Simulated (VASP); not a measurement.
**BeSnP$_{2}$ (II-IV-V2 ordering on wurtzite lattice), PBE single-point calculation: VASP's output and the unnamed code's**

POSCAR

```
Be Sn P
 1.0000000000000000
     3.8178642004045238    0.0000000000287546    0.0000000000000000
    -1.9089321002271642    3.3063673857351037   -0.0000000000000000
     0.0000000000000000   -0.0000000000000000    6.3664146506883261
 Be  Sn  P
   1   1   2
Cartesian
 -0.0000000000166015  2.2042449238329866 -0.1376075471688202
  1.9089321001939614  1.1021224619308705  3.3413082179561027
 -0.0000000000166015  2.2042449238329866  2.1346511045193703
  1.9089321001939614  1.1021224619308705  5.8028738627612775
```

VASP ran with the recommended PBE PAW datasets (26 valence electrons in the cell).

From OUTCAR

```
k-points           NKPTS =     69   k-points in BZ     NKDIM =     69   number of bands    NBANDS=     21

   NELECT =      26.0000    total number of electrons

   dimension x,y,z NGX =    28 NGY =   28 NGZ =   48
   dimension x,y,z NGXF=    56 NGYF=   56 NGZF=   96

  energy-cutoff  :      520.00
  volume of cell :       80.36
      direct lattice vectors                 reciprocal lattice vectors
     3.817864200  0.000000000  0.000000000     0.261926550  0.151223364  0.000000000
    -1.908932100  3.306367386  0.000000000    -0.000000000  0.302446729  0.000000000
     0.000000000  0.000000000  6.366414651     0.000000000  0.000000000  0.157074280

 k-points in reciprocal lattice and weights: KPOINTS created by Atomic Simulation Env
   0.00000000  0.00000000  0.00000000       0.002
   0.08333333 -0.00000000  0.00000000       0.010
   0.16666667 -0.00000000  0.00000000       0.010
   0.25000000  0.00000000  0.00000000       0.010
   0.33333333 -0.00000000  0.00000000       0.010
   0.41666667  0.00000000  0.00000000       0.010
   0.50000000  0.00000000  0.00000000       0.005
   0.08333333  0.08333333  0.00000000       0.010
   ...

 E-fermi :   6.1443

 k-point     1 :       0.0000    0.0000    0.0000
  band No.  band energies     occupation
      1     -16.0935      2.00000
      2     -16.0935      2.00000
      3     -16.0504      2.00000
      4     -15.9901      2.00000
      5     -15.9901      2.00000
      6      -7.2378      2.00000
      7      -4.4437      2.00000
      8      -1.3940      2.00000
      9       4.2798      2.00000
     10       4.2798      2.00000
     11       5.2139      2.00000
     12       5.8220      2.00000
     13       5.8220      2.00000
     14       6.4923      0.00000
     15       8.5583      0.00000
     16       8.9020      0.00000
     17       8.9020      0.00000
     18       9.8776      0.00000
     19      11.2108      0.00000
     20      11.2108      0.00000
     21      13.3171      0.00000

 k-point     2 :       0.0833   -0.0000    0.0000
  band No.  band energies     occupation
      1     -16.0953      2.00000
      2     -16.0902      2.00000
      3     -16.0480      2.00000
      4     -15.9919      2.00000
      5     -15.9903      2.00000
      6      -7.1568      2.00000
      7      -4.3951      2.00000
      8      -1.3390      2.00000
      9       3.6190      2.00000
     10       4.1261      2.00000
     11       5.1778      2.00000
     12       5.3208      2.00000
     13       5.7353      2.00000
     14       6.9540      0.00000
     15       8.5069      0.00000
     16       9.0518      0.00000
     17       9.0772      0.00000
     18      10.1641      0.00000
     19      11.2201      0.00000
     20      11.4824      0.00000
     21      12.6408      0.00000

 k-point     3 :       0.1667   -0.0000    0.0000
  band No.  band energies     occupation
      1     -16.1003      2.00000
      2     -16.0814      2.00000
      3     -16.0414      2.00000
      4     -15.9966      2.00000
      5     -15.9906      2.00000
      6      -6.9171      2.00000
      7      -4.2596      2.00000
      8      -1.1920      2.00000
      9       2.4704      2.00000
     10       3.7688      2.00000
     11       4.3290      2.00000
     12       4.9512      2.00000
     13       5.5004      2.00000
     14       7.3755      0.00000
     15       8.3089      0.00000
     16       9.3794      0.00000
     17       9.7440      0.00000
     18      10.3678      0.00000
     19      11.6123      0.00000
     20      12.0083      0.00000
     21      12.2067      0.00000

 k-point     4 :       0.2500    0.0000    0.0000
  band No.  band energies     occupation
      1     -16.1074      2.00000
      2     -16.0697      2.00000
      3     -16.0327      2.00000
      4     -16.0025      2.00000
      5     -15.9907      2.00000
      6      -6.5310      2.00000
      7      -4.0741      2.00000
      8      -1.0354      2.00000
      9       1.4190      2.00000
     10       3.3367      2.00000
     11       3.3730      2.00000
     12       4.4169      2.00000
     13       5.2053      2.00000
     14       7.3350      0.00000
     15       8.4148      0.00000
     16       9.6121      0.00000
     17       9.8228      0.00000
     18      10.4746      0.00000
     19      11.9991      0.00000
     20      12.5959      0.00000
     21      13.2037      0.00000

 ...

  Total        0.5105427      0.5105427      0.6526984      0.0000000      0.0000000     -0.0000000
  in kB       10.1783208     10.1783208     13.0123769      0.0000000      0.0000000     -0.0000000
  external PRESSURE =      11.1230061 kB  Pullay stress =       0.0000000 kB

 POSITION                                       TOTAL-FORCE (eV/Angst)
 -----------------------------------------------------------------------------------
     -0.00000      2.20424      6.22881         0.000000     -0.000000     -0.023654
      1.90893      1.10212      3.34131        -0.000000      0.000000      0.062180
     -0.00000      2.20424      2.13465        -0.000000     -0.000000     -0.285614
      1.90893      1.10212      5.80287         0.000000     -0.000000      0.247087
 -----------------------------------------------------------------------------------
    total drift:                                0.000000     -0.000000     -0.000414

  FREE ENERGIE OF THE ION-ELECTRON SYSTEM (eV)
  ---------------------------------------------------
  free  energy   TOTEN  =       -18.8902539596 eV

  energy  without entropy=      -18.8902539591  energy(sigma->0) =      -18.89025396
```

Each program uses its own PAW datasets. VASP's cell holds 26 valence electrons and the unnamed code's 26. The unnamed code's stress includes a Pulay correction; VASP's doesn't.

Task: What does the unnamed code give for the same cell and level of theory?

Result: gap between bands v and c 0.64 eV; least direct gap 0.66 eV; pressure 1.2 GPa; largest force 0.30 eV/Å.

The unnamed code printed

```
SCF 1 converged in 7 iterations: F = -7628.876580 eV  dr2 = 5.13e-9
  greatest PAW one-centre occupation: 0.991 electrons in one spin orbital (limit 2), on the Sn atom at site 1 (counted from 0), in its partial waves of l = 2
NSCF: frozen V_eff on 7 k-points
SCF converged after 7 iterations
Free energy (F): -7628.876580 eV
Harris-Foulkes:  -7628.876580 eV  (|F-HF|=3.35e-9)
Internal energy: -7628.876580 eV  (E = F + TS)
E sigma→0 (E₀):  -7628.876580 eV
Fermi energy:    7.675153 eV
--- Per-component energies (eV) ---
  E_band       = -112.788227
  E_kinetic    = 346.012555
  E_local      = -1467.733511  (includes V_loc(G=0)·N_el)
  E_nonlocal   = 41.183510
  E_hartree    = 790.539584
  E_xc         = -523.470109
  E_vxc        = -236.257353  (∫ρ·V_xc dr)
  E_paw        = -5337.950359  (= ΣΔE_a)
  E_vpaw       = -377.073430  (= ΣTr[D̂ρ^β])
  E_aug_tail   = 0.000005  (compensation charges beyond the density's cutoff)
  E_ewald      = -1477.458254
  E_smearing   = -0.000000  (= −TS)
  E_closure    = -0.000000  (closes the sum)
  Σ components = -7628.876580   (vs F -7628.876580, Δ=0.00e0)
--- Forces (eV/Å), atoms counted from 1 ---
  atom   1  Be    -0.00000000    -0.00000000    -0.01763150
  atom   2  Sn     0.00000000     0.00000000     0.05620668
  atom   3  P     -0.00000000    -0.00000000    -0.30303398
  atom   4  P      0.00000000    -0.00000000     0.26446765
  max |Σ_I F_I| component: 8.85e-6 eV/Å
--- Stress (GPa, compression-positive) ---
        1.087870      -0.000000       0.000000
       -0.000000       1.087870      -0.000000
        0.000000      -0.000000       1.419506
  P = ⅓ Tr σ = 1.1984 GPa (11.984 kbar)
--- Band table (eV; the first three rows and the last of 69) ---
  k-point 0: bands = ["-14.5650", "-14.5650", "-14.5302", "-14.4674", "-14.4674", "-5.7077", "-2.9142", "0.1421", "5.8122", "5.8122", "6.7531", "7.3541", "7.3541", "8.0156", "10.0851", "10.4322", "10.4322", "11.4108"]
  k-point 1: bands = ["-14.5650", "-14.5650", "-14.5300", "-14.4674", "-14.4674", "-5.6132", "-3.3261", "0.9912", "5.1513", "5.9279", "5.9279", "7.1369", "7.1369", "8.8316", "10.6068", "10.6068", "10.7247", "11.1143"]
  k-point 2: bands = ["-14.5650", "-14.5650", "-14.5297", "-14.4674", "-14.4674", "-5.4978", "-3.6816", "2.3702", "3.4552", "6.0933", "6.0933", "6.8783", "6.8783", "9.1438", "10.7309", "10.8262", "10.8262", "11.6117"]
  k-point 68: bands = ["-14.5754", "-14.5342", "-14.4941", "-14.4812", "-14.4773", "-3.0713", "-2.4871", "-0.5038", "2.4437", "2.5251", "3.8351", "5.2511", "5.6580", "8.5775", "9.7295", "10.3573", "12.7433", "13.0727"]
```

Time and hardware: the PBE single point behind this (4 atoms in its input) took 43 s (wall time) on one MPI rank of Intel Xeon 6975P-C. Launch command: `mpirun -np 1 vasp_std`. The host was shared with other jobs, which can slow a run.
